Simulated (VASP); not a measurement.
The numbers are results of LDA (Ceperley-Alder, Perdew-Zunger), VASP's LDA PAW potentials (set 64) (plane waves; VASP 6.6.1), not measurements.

The input files of a VASP run:

KPOINTS:
```
Automatic mesh
0
Gamma
8 8 8
0 0 0
```

### INCAR
```
! general
SYSTEM   =  HfO2
PREC     =  Accurate
ENCUT    =  620   ! plane-wave cut-off (eV)
LREAL    =  .False.   ! projection in real space or not
LASPH    =  .True.

! electronic loop
EDIFF    =  1E-6
NELM     =  100   ! most electronic steps
ALGO     =  Normal   ! blocked Davidson
LMAXMIX  =  6

! smearing
ISMEAR   =  0
SIGMA    =  0.05

! ions
IBRION   =  2   ! conjugate gradients
NSW      =  40
ISIF     =  3   ! ions, shape and volume
EDIFFG   =  -0.02   ! ionic stop
PSTRESS  =  450

! output
LWAVE    =  .False.
LCHARG   =  .False.
```

POSCAR:
```
HfO2
1
    0.0000000000     2.4201151644     2.4201151644
    2.4201151644     0.0000000000     2.4201151644
    2.4201151644     2.4201151644     0.0000000000
Hf O
1 2
Direct
  0.0000000000   0.0000000000   0.0000000000
  0.2500000000   0.2500000000   0.2500000000
  0.7500000000   0.7500000000   0.7500000000
```

POTCAR, in this order: Hf_pv O (LDA.64 set). Program: vasp_std.

Output of the run:

**OSZICAR**
```
       N       E                     dE             d eps       ncg     rms          rms(c)
DAV:   1     0.109627383217E+03    0.10963E+03   -0.14593E+04   870   0.170E+03
DAV:   2    -0.348667966472E+02   -0.14449E+03   -0.13926E+03  1123   0.347E+02
DAV:   3    -0.383562068487E+02   -0.34894E+01   -0.34874E+01  1087   0.537E+01
DAV:   4    -0.383724192275E+02   -0.16212E-01   -0.16211E-01  1129   0.389E+00
DAV:   5    -0.383725316556E+02   -0.11243E-03   -0.11243E-03  1038   0.298E-01    0.674E+01
DAV:   6    -0.330203062099E+02    0.53522E+01   -0.26696E+01   919   0.396E+01    0.549E+01
DAV:   7    -0.328944018982E+02    0.12590E+00   -0.64727E-01  1059   0.794E+00    0.314E+01
DAV:   8    -0.328570707476E+02    0.37331E-01   -0.87087E-02  1115   0.328E+00    0.442E+00
DAV:   9    -0.328524772415E+02    0.45935E-02   -0.18016E-02  1038   0.122E+00    0.168E+00
DAV:  10    -0.328521997789E+02    0.27746E-03   -0.22038E-03  1136   0.394E-01    0.147E-01
DAV:  11    -0.328521927237E+02    0.70551E-05   -0.14920E-04   961   0.107E-01    0.909E-02
DAV:  12    -0.328521918207E+02    0.90298E-06   -0.55371E-06  1192   0.212E-02
   1 F= -.24889865E+02 E0= -.24889865E+02  d E =-.248899E+02
       N       E                     dE             d eps       ncg     rms          rms(c)
DAV:   1    -0.332519144593E+02   -0.39972E+00   -0.46222E+01   975   0.705E+01    0.287E+01
DAV:   2    -0.317715828367E+02    0.14803E+01   -0.53366E+00   961   0.193E+01    0.118E+01
DAV:   3    -0.315274270072E+02    0.24416E+00   -0.32468E-01   975   0.610E+00    0.622E+00
DAV:   4    -0.314969127347E+02    0.30514E-01   -0.10509E-01  1087   0.312E+00    0.393E+00
DAV:   5    -0.314974652676E+02   -0.55253E-03   -0.16397E-02  1045   0.101E+00    0.201E+00
DAV:   6    -0.314960996290E+02    0.13656E-02   -0.61979E-03   947   0.599E-01    0.155E-01
DAV:   7    -0.314961092732E+02   -0.96442E-05   -0.15421E-04  1129   0.118E-01    0.271E-02
DAV:   8    -0.314961037705E+02    0.55027E-05   -0.34489E-05   975   0.516E-02    0.679E-03
DAV:   9    -0.314961037128E+02    0.57640E-07   -0.12824E-06   628   0.119E-02
   2 F= -.24525296E+02 E0= -.24525296E+02  d E =0.364568E+00
       N       E                     dE             d eps       ncg     rms          rms(c)
DAV:   1    -0.336015891598E+02   -0.21055E+01   -0.24870E+01   996   0.503E+01    0.226E+01
DAV:   2    -0.327969511769E+02    0.80464E+00   -0.32619E+00   954   0.149E+01    0.882E+00
DAV:   3    -0.326591520747E+02    0.13780E+00   -0.18397E-01  1066   0.423E+00    0.493E+00
DAV:   4    -0.326390598444E+02    0.20092E-01   -0.80232E-02  1108   0.257E+00    0.289E+00
DAV:   5    -0.326391919190E+02   -0.13207E-03   -0.87799E-03  1052   0.743E-01    0.218E+00
DAV:   6    -0.326385349037E+02    0.65702E-03   -0.15081E-03  1024   0.294E-01    0.154E-01
DAV:   7    -0.326385324930E+02    0.24107E-05   -0.52660E-05  1087   0.650E-02    0.441E-02
DAV:   8    -0.326385311525E+02    0.13405E-05   -0.43645E-06  1080   0.191E-02    0.627E-03
DAV:   9    -0.326385311377E+02    0.14747E-07   -0.33609E-07   463   0.511E-03
   3 F= -.24937055E+02 E0= -.24937055E+02  d E =-.471902E-01
       N       E                     dE             d eps       ncg     rms          rms(c)
DAV:   1    -0.326291848824E+02    0.93463E-02   -0.40187E-03  1003   0.640E-01    0.258E-01
DAV:   2    -0.326290533792E+02    0.13150E-03   -0.53083E-04   947   0.187E-01    0.972E-02
DAV:   3    -0.326290320896E+02    0.21290E-04   -0.27607E-05  1059   0.531E-02    0.562E-02
DAV:   4    -0.326290286608E+02    0.34288E-05   -0.12372E-05  1094   0.321E-02    0.354E-02
DAV:   5    -0.326290287052E+02   -0.44398E-07   -0.14720E-06   595   0.944E-03
   4 F= -.24937130E+02 E0= -.24937130E+02  d E =-.472655E-01
```

File OUTCAR:
```
------------------------ aborting loop because EDIFF is reached ----------------------------------------
  FORCE on cell =-STRESS in cart. coord.  units (eV):
  Direction    XX          YY          ZZ          XY          YZ          ZX
  --------------------------------------------------------------------------------------
  Total        7.6824783      7.6824783      7.6824783      0.0000000      0.0000000     -0.0000000
  in kB      449.4488779    449.4488779    449.4488779      0.0000000      0.0000000     -0.0000000
  external PRESSURE =      -0.5511221 kB  Pullay stress =     450.0000000 kB
  volume of cell :       27.39
      direct lattice vectors                 reciprocal lattice vectors
     0.000000000  2.392400449  2.392400449    -0.208995112  0.208995112  0.208995112
     2.392400449  0.000000000  2.392400449     0.208995112 -0.208995112  0.208995112
     2.392400449  2.392400449 -0.000000000     0.208995112  0.208995112 -0.208995112
 POSITION                                       TOTAL-FORCE (eV/Angst)
 -----------------------------------------------------------------------------------
      2.39240      2.39240     -0.00000        -0.000000     -0.000000      0.000000
      1.19620      1.19620      1.19620        -0.000000     -0.000000     -0.000000
      3.58860      3.58860      3.58860         0.000000      0.000000      0.000000
 -----------------------------------------------------------------------------------
    total drift:                                0.000000      0.000000      0.000000
  FREE ENERGIE OF THE ION-ELECTRON SYSTEM (eV)
  ---------------------------------------------------
  free  energy   TOTEN  =       -32.6290287052 eV

  energy  without entropy=      -32.6290287052  energy(sigma->0) =      -32.62902871
  enthalpy is  TOTEN    =       -24.9371300604 eV   P V=        7.6918986448

 reached required accuracy - stopping structural energy minimisation
```
(Selected blocks of OUTCAR.)

### CONTCAR
```
HfO2
   1.00000000000000
     0.0000000000000000    2.3924004493172792    2.3924004493172792
     2.3924004493172792    0.0000000000000000    2.3924004493172792
     2.3924004493172792    2.3924004493172792   -0.0000000000000000
  Hf              O
     1     2
Direct
     0.0000000000000000    0.0000000000000000    1.0000000000000000
     0.2500000000000000    0.2500000000000000    0.2500000000000000
     0.7500000000000000    0.7500000000000000    0.7500000000000000
```

Energy and stress use the plane-wave basis of the starting cell.

The compound is HfO2 in the fluorite structure, the high-temperature cubic form, which is unstable at 0 K; at ambient pressure the monoclinic form is the stable one, and under high pressure denser orthorhombic forms are. This run relaxes it under an external pressure of 45 GPa. Symmetry was kept, so distortions that lower it aren't found.
